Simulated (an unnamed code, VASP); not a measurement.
# Co2Ru (Co-Ru-Co stack, (111) layers) in two plane-wave programs, part 2 of 2

Aim: how closely do two programs agree when they are given the same cell, functional and k mesh? The cell is taken from a series of runs on this material, whose earlier steps may have relaxed, scaled, displaced or heated it; both programs get it as it stands.

VASP 6.6.1 and the unnamed code.

So far: Starting point; the unnamed code: zone-centre phonons, LDA.

## Step 3: VASP: zone-centre phonons, LDA

Level of this step: LDA, spin-polarised from an antiferromagnetic start; plane waves and PAW (Co, Ru_pv) (VASP).

The same cell, functional (in two slightly different forms), mesh and smearing now go to VASP, with its own data sets.

Lines of VASP's logs that name or quote its potential files are left out.

INCAR reads:

```
SYSTEM = Co2Ru
PREC = Accurate
ENCUT = 600
EDIFF = 1E-08
NELM = 200
ISMEAR = 0
SIGMA = 0.15
LREAL = .FALSE.
ALGO = Normal
GGA = PW92
NBANDS = 23
ISPIN = 2
MAGMOM = 1.44 -1.44 0
LASPH = .TRUE.
LMAXMIX = 4
LORBIT = 11
LWAVE = .FALSE.
LCHARG = .FALSE.
ISIF = 2
IBRION = 8
GGA_COMPAT = .FALSE.
NELMDL = -8
KPAR = 2
```

POSCAR reads:

```
Co2Ru
1.0
    2.5080064520      0.0000000000      0.0000000000
   -1.2540032260      2.1719973003      0.0000000000
    0.0000000000      0.0000000000     32.5290788497
Co Ru
2 1
Direct
    1.0000000000      0.0000000000      0.1743505185
    0.6666666666      0.3333333334      0.2979819466
    0.3333333333      0.6666666667      0.2361662325
```

KPOINTS reads:

```
Automatic mesh
0
Gamma
8 8 1
0 0 0
```

PAW data sets: Co and Ru_pv (LDA family, release 64).

Started as:

```bash
> mpirun -np 2 vasp_std
```

Numbers of over 12 decimals in the logs are rounded to 6 here.

What it wrote:

```text
[banner, memory and clock lines left out]
running    2 mpi-ranks, on    1 nodes
 distrk:  each k-point on    1 cores,    2 groups
 distr:  one band on    1 cores,    1 groups

 POSCAR found type information on POSCAR CoRu
 POSCAR found :  2 types and       3 ions
|                                                                             |
|               ----> ADVICE to this user running VASP <----                  |
|                                                                             |
|     You enforced a specific xc type in the INCAR file but a different       |
|     [... a line on the potential file left out ...]
|     I HOPE YOU KNOW WHAT YOU ARE DOING!                                     |
|                                                                             |

 LDA part: xc-table for (Slater(with rela. corr.)+PW92), standard interpolation
 POSCAR, INCAR and KPOINTS ok, starting setup
 FFT: planning ... GRIDC
 FFT: planning ... GRID_SOFT
 FFT: planning ... GRID
 WAVECAR not read
 entering main loop
       N       E                     dE             d eps       ncg     rms          rms(c)
DAV:   1     0.257330105455E+03    0.25733E+03   -0.16298E+04  1104   0.134E+03
DAV:   2    -0.140856382280E+02   -0.27142E+03   -0.25783E+03   997   0.332E+02
DAV:   3    -0.276014091086E+02   -0.13516E+02   -0.12618E+02  1166   0.929E+01
DAV:   4    -0.280403122080E+02   -0.43890E+00   -0.40608E+00  1136   0.150E+01
DAV:   5    -0.280581193783E+02   -0.17807E-01   -0.17801E-01  1426   0.243E+00
DAV:   6    -0.280584508426E+02   -0.33146E-03   -0.33146E-03  1271   0.324E-01
DAV:   7    -0.280584635573E+02   -0.12715E-04   -0.12715E-04  1467   0.529E-02
DAV:   8    -0.280584640207E+02   -0.46338E-06   -0.46313E-06  1316   0.794E-03    0.251E+01
DAV:   9    -0.444524567227E+02   -0.16394E+02   -0.71177E+01  1084   0.141E+02    0.434E+01
DAV:  10    -0.247186163105E+02    0.19734E+02   -0.25612E+01  1122   0.996E+01    0.664E+00
DAV:  11    -0.245997010341E+02    0.11892E+00   -0.35834E+00  1126   0.154E+01    0.275E+00
DAV:  12    -0.246208739994E+02   -0.21173E-01   -0.98880E-01  1324   0.924E+00    0.385E+00
DAV:  13    -0.245441678470E+02    0.76706E-01   -0.12722E-01  1108   0.581E+00    0.169E+00
DAV:  14    -0.245347051161E+02    0.94627E-02   -0.31790E-02  1394   0.227E+00    0.733E-01
[...]
DAV:  29    -0.245353699150E+02   -0.68030E-05   -0.71259E-07   936   0.146E-03    0.369E-04
DAV:  30    -0.245353716336E+02   -0.17187E-05   -0.95959E-08   864   0.714E-04    0.207E-04
DAV:  31    -0.245353722723E+02   -0.63868E-06   -0.12951E-08   800   0.362E-04    0.118E-04
DAV:  32    -0.245353725569E+02   -0.28461E-06   -0.37863E-09   740   0.205E-04    0.500E-05
DAV:  33    -0.245353726401E+02   -0.83141E-07   -0.62645E-10   768   0.133E-04    0.435E-05
DAV:  34    -0.245353726750E+02   -0.34964E-07   -0.19258E-10   712   0.706E-05    0.215E-05
DAV:  35    -0.245353726874E+02   -0.12373E-07   -0.23697E-11   712   0.438E-05    0.738E-06
DAV:  36    -0.245353726890E+02   -0.15830E-08    0.58722E-11   663   0.317E-05
   1 F= -.24535373E+02 E0= -.24511746E+02  d E =-.472543E-01  mag=     0.0000
 Linear response reoptimize wavefunctions to high precision
DAV:   1    -0.245353726897E+02   -0.67712E-09    0.69410E-11   754   0.278E-05
DAV:   2    -0.245353726896E+02    0.54570E-10    0.82775E-11   649   0.150E-05
 Linear response DOF=           4
 Linear response progress:
  Degree of freedom:   1/  4
       N       E                     dE             d eps       ncg     rms          rms(c)
[...]
RMM:   4    -0.158219011557E+00    0.10289E-03   -0.14011E-04  4973   0.753E-02    0.547E-02
RMM:   5    -0.158507228668E+00   -0.28822E-03   -0.21334E-04  5196   0.117E-01    0.377E-01
RMM:   6    -0.158043772662E+00    0.46346E-03   -0.14150E-04  4897   0.111E-01    0.391E-02
RMM:   7    -0.158034168746E+00    0.96039E-05   -0.24885E-05  4807   0.341E-02    0.228E-02
RMM:   8    -0.158029732608E+00    0.44361E-05   -0.44772E-06  4223   0.212E-02    0.852E-03
RMM:   9    -0.158018152720E+00    0.11580E-04   -0.96886E-07  4949   0.789E-03    0.385E-03
RMM:  10    -0.158004543466E+00    0.13609E-04   -0.84255E-08  5168   0.212E-03    0.139E-03
RMM:  11    -0.158001270527E+00    0.32729E-05   -0.30103E-08  5454   0.875E-04    0.373E-04
RMM:  12    -0.158000267034E+00    0.10035E-05   -0.15388E-08  6091   0.283E-04    0.234E-04
RMM:  13    -0.157999687930E+00    0.57910E-06    0.19410E-08  5993   0.133E-04    0.749E-05
RMM:  14    -0.157999198058E+00    0.48987E-06    0.10567E-08  6769   0.704E-05    0.265E-05
RMM:  15    -0.157999150454E+00    0.47604E-07   -0.13507E-08  6793   0.367E-05    0.230E-05
RMM:  16    -0.157999135307E+00    0.15146E-07    0.10347E-08  6273   0.267E-05    0.190E-05
RMM:  17    -0.157999138392E+00   -0.30845E-08   -0.39415E-09  6305   0.211E-05    0.128E-05
 first order change of Fermi-energy  -0.61329E-03
 force on displaced ion       1 direction 1 :  -2.311  -0.000   0.001
 Linear response progress:
  Degree of freedom:   2/  4
       N       E                     dE             d eps       ncg     rms          rms(c)
RMM:   1    -0.200985552231E+00   -0.20099E+00   -0.13904E-01  2006   0.367E+00
RMM:   2    -0.196666679825E+00    0.43189E-02   -0.52730E-03  1301   0.682E-01    0.501E-01
[...]
RMM:   4    -0.198614675167E+00    0.22343E-01   -0.73329E-03  1357   0.857E-01    0.763E-01
RMM:   5    -0.200489743904E+00   -0.18751E-02   -0.51021E-03  1327   0.720E-01    0.815E-01
RMM:   6    -0.196714009658E+00    0.37757E-02   -0.18232E-03  1126   0.505E-01    0.225E-01
RMM:   7    -0.196860262990E+00   -0.14625E-03   -0.22813E-04  1404   0.109E-01    0.622E-02
RMM:   8    -0.196926799515E+00   -0.66537E-04   -0.37917E-05  1341   0.546E-02    0.221E-02
RMM:   9    -0.196930486399E+00   -0.36869E-05   -0.90899E-06  1502   0.207E-02    0.240E-02
RMM:  10    -0.196918861371E+00    0.11625E-04   -0.15976E-06  1381   0.931E-03    0.149E-02
RMM:  11    -0.196912256267E+00    0.66051E-05   -0.13540E-06  1504   0.527E-03    0.156E-02
RMM:  12    -0.196910746067E+00    0.15102E-05   -0.18961E-06  1491   0.683E-03    0.155E-02
RMM:  13    -0.196915086395E+00   -0.43403E-05   -0.89756E-07  1405   0.471E-03    0.995E-03
RMM:  14    -0.196919774699E+00   -0.46883E-05   -0.23498E-07  1461   0.291E-03    0.479E-03
[...]
RMM:  21    -0.196917082297E+00   -0.11473E-05   -0.19919E-08  1538   0.476E-04    0.105E-03
RMM:  22    -0.196917278278E+00   -0.19598E-06   -0.57900E-09  1440   0.256E-04    0.263E-04
RMM:  23    -0.196917325525E+00   -0.47247E-07   -0.59914E-09  1626   0.125E-04    0.145E-04
RMM:  24    -0.196917266366E+00    0.59159E-07   -0.80799E-09  1654   0.630E-05    0.461E-05
RMM:  25    -0.196917223664E+00    0.42702E-07   -0.69752E-09  1782   0.366E-05    0.402E-05
RMM:  26    -0.196917237583E+00   -0.13919E-07   -0.65046E-09  1792   0.249E-05    0.397E-05
RMM:  27    -0.196917269547E+00   -0.31964E-07   -0.30543E-09  1731   0.183E-05    0.338E-05
RMM:  28    -0.196917271056E+00   -0.15091E-08   -0.33192E-09  1746   0.175E-05    0.216E-05
 first order change of Fermi-energy   0.35766E+00
 force on displaced ion       1 direction 3 :  -0.000   0.000  -8.311
 Linear response progress:
  Degree of freedom:   3/  4
       N       E                     dE             d eps       ncg     rms          rms(c)
RMM:   1    -0.486154575553E+00   -0.48615E+00    0.32114E+00  2010   0.479E+01
RMM:   2    -0.585490102989E+00   -0.99336E-01   -0.14148E-01  3036   0.275E+00    0.170E-01
RMM:   3    -0.584491013848E+00    0.99909E-03   -0.68656E-03  3390   0.551E-01    0.670E-02
RMM:   4    -0.583752549824E+00    0.73846E-03   -0.10512E-03  4059   0.199E-01    0.315E-02
RMM:   5    -0.583500120401E+00    0.25243E-03   -0.19528E-04  4128   0.758E-02    0.195E-02
RMM:   6    -0.583356862207E+00    0.14326E-03   -0.68831E-05  3514   0.458E-02    0.340E-02
RMM:   7    -0.583320144307E+00    0.36718E-04   -0.36777E-05  3159   0.392E-02    0.139E-02
RMM:   8    -0.583298974044E+00    0.21170E-04   -0.24271E-05  3723   0.169E-02    0.233E-03
RMM:   9    -0.583311851521E+00   -0.12877E-04   -0.23726E-05  4571   0.801E-03    0.168E-03
RMM:  10    -0.583324743087E+00   -0.12892E-04   -0.17908E-05  4222   0.466E-03    0.953E-04
RMM:  11    -0.583331379936E+00   -0.66368E-05   -0.11976E-05  4363   0.299E-03    0.366E-04
RMM:  12    -0.583331506248E+00   -0.12631E-06   -0.85979E-06  4495   0.205E-03    0.176E-04
RMM:  13    -0.583331651965E+00   -0.14572E-06   -0.66636E-06  4423   0.141E-03    0.971E-05
RMM:  14    -0.583331776818E+00   -0.12485E-06   -0.39974E-06  4374   0.101E-03    0.367E-05
[...]
RMM:  21    -0.583331885952E+00    0.68363E-07   -0.57080E-07  4003   0.150E-04    0.241E-05
RMM:  22    -0.583331892034E+00   -0.60819E-08   -0.30878E-07  4177   0.119E-04    0.214E-05
RMM:  23    -0.583331959717E+00   -0.67683E-07   -0.29617E-07  4075   0.994E-05    0.325E-05
RMM:  24    -0.583331906837E+00    0.52881E-07   -0.20361E-07  3870   0.839E-05    0.180E-05
RMM:  25    -0.583331877972E+00    0.28865E-07   -0.20248E-07  4027   0.713E-05    0.964E-06
RMM:  26    -0.583331861454E+00    0.16517E-07   -0.13595E-07  3751   0.620E-05    0.465E-06
RMM:  27    -0.583331847017E+00    0.14438E-07   -0.13579E-07  3911   0.552E-05    0.768E-07
RMM:  28    -0.583331839608E+00    0.74084E-08   -0.98974E-08  3529   0.498E-05    0.195E-06
 first order change of Fermi-energy  -0.93752E-03
 force on displaced ion       3 direction 1 :  -4.042   0.000   0.000
 Linear response progress:
  Degree of freedom:   4/  4
       N       E                     dE             d eps       ncg     rms          rms(c)
RMM:   1    -0.802798644344E+00   -0.80280E+00    0.39363E+00   970   0.502E+01
RMM:   2    -0.905384700404E+00   -0.10259E+00   -0.28632E-01  1412   0.387E+00    0.400E-01
RMM:   3    -0.943577606949E+00   -0.38193E-01   -0.22657E-02  1401   0.136E+00    0.337E+00
RMM:   4    -0.909874178817E+00    0.33703E-01   -0.17531E-02  1309   0.127E+00    0.109E+00
RMM:   5    -0.906470653988E+00    0.34035E-02   -0.21886E-03  1391   0.339E-01    0.821E-02
RMM:   6    -0.906410281743E+00    0.60372E-04   -0.50554E-04  1780   0.111E-01    0.395E-02
RMM:   7    -0.906411201799E+00   -0.92006E-06   -0.10415E-04  1462   0.781E-02    0.820E-02
RMM:   8    -0.906355491273E+00    0.55711E-04   -0.49275E-05  1393   0.617E-02    0.325E-02
RMM:   9    -0.906326438815E+00    0.29052E-04   -0.28224E-05  1868   0.241E-02    0.303E-02
RMM:  10    -0.906289103447E+00    0.37335E-04   -0.79354E-06  1783   0.130E-02    0.537E-02
RMM:  11    -0.906288731922E+00    0.37152E-06   -0.32277E-06  1577   0.770E-03    0.360E-02
RMM:  12    -0.906301358462E+00   -0.12627E-04   -0.81856E-07  1462   0.924E-03    0.129E-02
RMM:  13    -0.906306623120E+00   -0.52647E-05   -0.17296E-06  1705   0.768E-03    0.891E-03
RMM:  14    -0.906288930867E+00    0.17692E-04   -0.23676E-07  1551   0.406E-03    0.472E-03
[...]
RMM:  20    -0.906276765322E+00    0.53706E-06   -0.12096E-07  1669   0.581E-04    0.707E-04
RMM:  21    -0.906275549520E+00    0.12158E-05    0.73893E-09  1651   0.394E-04    0.563E-04
RMM:  22    -0.906275172678E+00    0.37684E-06    0.29597E-08  1673   0.266E-04    0.150E-04
RMM:  23    -0.906275461820E+00   -0.28914E-06   -0.12302E-08  1949   0.146E-04    0.250E-05
RMM:  24    -0.906275577966E+00   -0.11615E-06   -0.15835E-08  1961   0.904E-05    0.145E-05
RMM:  25    -0.906275668312E+00   -0.90346E-07    0.20277E-09  1846   0.752E-05    0.847E-06
RMM:  26    -0.906275686029E+00   -0.17717E-07   -0.37929E-08  1828   0.621E-05    0.104E-05
RMM:  27    -0.906275684572E+00    0.14572E-08   -0.87337E-10  1832   0.513E-05    0.391E-06
 first order change of Fermi-energy   0.12456E-02
 force on displaced ion       3 direction 3 :   0.000   0.000 -13.266
 Linear response finished
```

OUTCAR, selected parts (step 3):

```text
ion  position               nearest neighbor table
   1  0.000  0.000  0.174-   3 2.48   3 2.48   3 2.48
   2  0.667  0.333  0.298-   3 2.48   3 2.48   3 2.48
   3  0.333  0.667  0.236-   1 2.48   1 2.48   1 2.48   2 2.48   2 2.48   2 2.48

  LATTYP: Found a hexagonal cell.
 ALAT       =     2.5080064520
 C/A-ratio  =    12.9700937666

 Subroutine GETGRP returns: Found 12 space group operations
 (whereof  6 operations were pure point group operations)

The static configuration has the point symmetry C_3v.
 The point group associated with its full space group is D_3d.

 Found     10 irreducible k-points:

   k-points           NKPTS =     10   k-points in BZ     NKDIM =     10   number of bands    NBANDS=     23

   dimension x,y,z NGX =    20 NGY =   20 NGZ =  270
   dimension x,y,z NGXF=    40 NGYF=   40 NGZF=  540

   ENCUT  =  600.0 eV  44.10 Ry    6.64 a.u.   5.01  5.01 64.97*2*pi/ulx,y,z

   NELECT =      32.0000    total number of electrons

 k-points in reciprocal lattice and weights: Automatic mesh
   0.00000000  0.00000000  0.00000000       0.016
   0.12500000  0.00000000  0.00000000       0.094
   0.25000000  0.00000000  0.00000000       0.094
   0.37500000  0.00000000  0.00000000       0.094
   0.50000000  0.00000000  0.00000000       0.047
   0.12500000  0.12500000  0.00000000       0.094
   0.25000000  0.12500000  0.00000000       0.188
   0.37500000  0.12500000  0.00000000       0.188
   0.25000000  0.25000000  0.00000000       0.094
   0.37500000  0.25000000  0.00000000       0.094

 average (electrostatic) potential at core
       1 -90.1523       2 -90.1523       3 -82.2521

  Total        0.7659935      0.7659935     -0.3954343      0.0000000      0.0000000      0.0000000
  in kB        6.9258961      6.9258961     -3.5754047      0.0000000      0.0000000      0.0000000
  external PRESSURE =       3.4254625 kB  Pullay stress =       0.0000000 kB

  energy-cutoff  :      600.00
  volume of cell :      177.20
      direct lattice vectors                 reciprocal lattice vectors
     2.508006452  0.000000000  0.000000000     0.398723057  0.230202864  0.000000000
    -1.254003226  2.171997300  0.000000000     0.000000000  0.460405729  0.000000000
     0.000000000  0.000000000 32.529078850     0.000000000  0.000000000  0.030741725

 POSITION                                       TOTAL-FORCE (eV/Angst)
 -----------------------------------------------------------------------------------
      0.00000      0.00000      5.67146        -0.000000      0.000000      0.091553
      1.25400      0.72400      9.69308         0.000000     -0.000000     -0.091553
     -0.00000      1.44800      7.68227         0.000000      0.000000     -0.000000
 -----------------------------------------------------------------------------------
    total drift:                                0.000000     -0.000000     -0.000161

 Eigenvectors and eigenvalues of the dynamical matrix
 ----------------------------------------------------

   1 f  =    7.722686 THz    48.523065 2PiTHz  257.601067 cm-1    31.938447 meV
             X         Y         Z           dx          dy          dz
      0.000000  0.000000  5.671462    -0.000000   -0.000000    0.480689
      1.254003  0.723999  9.693078    -0.000000   -0.000000    0.480689
     -0.000000  1.447998  7.682270     0.000000    0.000000   -0.733400

   2 f  =    6.432158 THz    40.414440 2PiTHz  214.553695 cm-1    26.601256 meV
             X         Y         Z           dx          dy          dz
      0.000000  0.000000  5.671462     0.000000    0.000000    0.707107
      1.254003  0.723999  9.693078     0.000000    0.000000   -0.707107
     -0.000000  1.447998  7.682270     0.000000    0.000000   -0.000000

   3 f  =    4.267096 THz    26.810953 2PiTHz  142.334990 cm-1    17.647282 meV
             X         Y         Z           dx          dy          dz
      0.000000  0.000000  5.671462    -0.000008   -0.481259    0.000000
      1.254003  0.723999  9.693078    -0.000008   -0.481259   -0.000000
     -0.000000  1.447998  7.682270     0.000013    0.732652    0.000000

   4 f  =    4.267096 THz    26.810953 2PiTHz  142.334990 cm-1    17.647282 meV
             X         Y         Z           dx          dy          dz
      0.000000  0.000000  5.671462    -0.481259    0.000008    0.000000
      1.254003  0.723999  9.693078    -0.481259    0.000008   -0.000000
     -0.000000  1.447998  7.682270     0.732652   -0.000013   -0.000000

   5 f  =    3.276214 THz    20.585060 2PiTHz  109.282738 cm-1    13.549327 meV
             X         Y         Z           dx          dy          dz
      0.000000  0.000000  5.671462    -0.000000   -0.707107    0.000000
      1.254003  0.723999  9.693078     0.000000    0.707107   -0.000000
     -0.000000  1.447998  7.682270     0.000000    0.000000    0.000000

   6 f  =    3.276214 THz    20.585060 2PiTHz  109.282738 cm-1    13.549327 meV
             X         Y         Z           dx          dy          dz
      0.000000  0.000000  5.671462     0.707107   -0.000000    0.000000
      1.254003  0.723999  9.693078    -0.707107    0.000000   -0.000000
     -0.000000  1.447998  7.682270     0.000000   -0.000000    0.000000

   7 f/i=    0.003738 THz     0.023489 2PiTHz    0.124699 cm-1     0.015461 meV
             X         Y         Z           dx          dy          dz
      0.000000  0.000000  5.671462     0.000000   -0.000000   -0.518592
      1.254003  0.723999  9.693078     0.000000   -0.000000   -0.518592
     -0.000000  1.447998  7.682270     0.000000   -0.000000   -0.679797

   8 f/i=    0.006759 THz     0.042471 2PiTHz    0.225469 cm-1     0.027955 meV
             X         Y         Z           dx          dy          dz
      0.000000  0.000000  5.671462     0.204193   -0.476124    0.000000
      1.254003  0.723999  9.693078     0.204193   -0.476124    0.000000
     -0.000000  1.447998  7.682270     0.268258   -0.625507    0.000000

   9 f/i=    0.006759 THz     0.042471 2PiTHz    0.225469 cm-1     0.027955 meV
             X         Y         Z           dx          dy          dz
      0.000000  0.000000  5.671462     0.476124    0.204193   -0.000000
      1.254003  0.723999  9.693078     0.476124    0.204193   -0.000000
     -0.000000  1.447998  7.682270     0.625507    0.268258   -0.000000

 ELASTIC MODULI CONTR FROM IONIC RELAXATION (kBar)
 Direction    XX          YY          ZZ          XY          YZ          ZX
 --------------------------------------------------------------------------------
 XX        -119.9867    -14.8616   -222.1735     -0.0000     86.6168      0.0000
 YY         -14.8616   -119.9867   -222.1735      0.0000    -86.6168     -0.0000
 ZZ        -222.1735   -222.1735   -732.0972      0.0000      0.0000     -0.0000
 XY          -0.0000      0.0000      0.0000    -52.5625      0.0000     86.2735
 YZ          86.6168    -86.6168      0.0000      0.0000   -142.7341     -0.0000
 ZX           0.0000     -0.0000     -0.0000     86.2735     -0.0000   -141.6049
 --------------------------------------------------------------------------------

 magnetization (x)
# of ion       s       p       d       tot
------------------------------------------
    1        0.001  -0.015   1.401   1.387
    2       -0.001   0.015  -1.401  -1.387
    3        0.000   0.000   0.000   0.000
--------------------------------------------------
tot          0.000   0.000  -0.000  -0.000
```

## Step 4: Differences

Known differences besides the potentials themselves: VASP starts from the moments at which the unnamed code ended; the unnamed code cuts the interaction across the vacuum, VASP repeats the sheet without a dipole correction; VASP's run holds the zone centre alone; the data sets hold 50 valence electrons in the unnamed code (on its PAW soft_1 files) and 32 in VASP; the cutoff is 420 eV in the unnamed code and 600 eV in VASP; VASP's log shows a relativistic correction to its local exchange, the unnamed code's none. Total energies have different zeros and are not compared.

The two programs side by side:

| quantity | unnamed code | VASP | difference |
| --- | --- | --- | --- |
| optical mode 1 to 2 (cm⁻¹) | 108.6 | 109.3 | -0.64 % |
| optical mode 3 to 4 (cm⁻¹) | 142.6 | 142.3 | +0.17 % |
| optical mode 5 (cm⁻¹) | 214.3 | 214.6 | -0.14 % |
| optical mode 6 (cm⁻¹) | 256.7 | 257.6 | -0.36 % |

Modes are paired by rising frequency, not by their patterns, so a pair may set unlike modes beside each other; they are those without the splitting of longitudinal modes. Moments aren't recorded for both runs of this pair, so they may hold unlike magnetic states. Where the cell holds vacuum, a pressure given here is an average over it and none of the material.

## Step 5: What came out

* r.m.s. difference of the optical zone-centre modes, each program's sorted by frequency (zone-centre phonons, LDA): 0.58 cm⁻¹
* difference in optical mode 1 to 2 (zone-centre phonons, LDA): -0.6 %

In words: The r.m.s. difference of the optical zone-centre modes, each program's sorted by frequency is 0.58 cm⁻¹ (zone-centre phonons, LDA). The data sets hold unlike numbers of valence electrons (50 in the unnamed code and 32 in VASP), so part of the differences may come from the potentials. Among the rows given in per cent, the largest difference of the zone-centre phonons, LDA pair is in optical mode 1 to 2, -0.6 %. How closely two codes agree says nothing of how well the functional describes the real material.

[Lines on the potential files, build, host, timing and source positions are cut from VASP's logs without a mark.]

[Logs are printed without paths, hosts, clocks, repeated set-up lines and the standing remarks that a program may print on its own settings, such as how far it seeks lower states.]

[Hosts, paths, dates, database ids (printed as entryN), source tags and the programs' standing remarks are cut or masked in the printed files.]

[VASP runs that did not converge can be left out without a line of their own.]
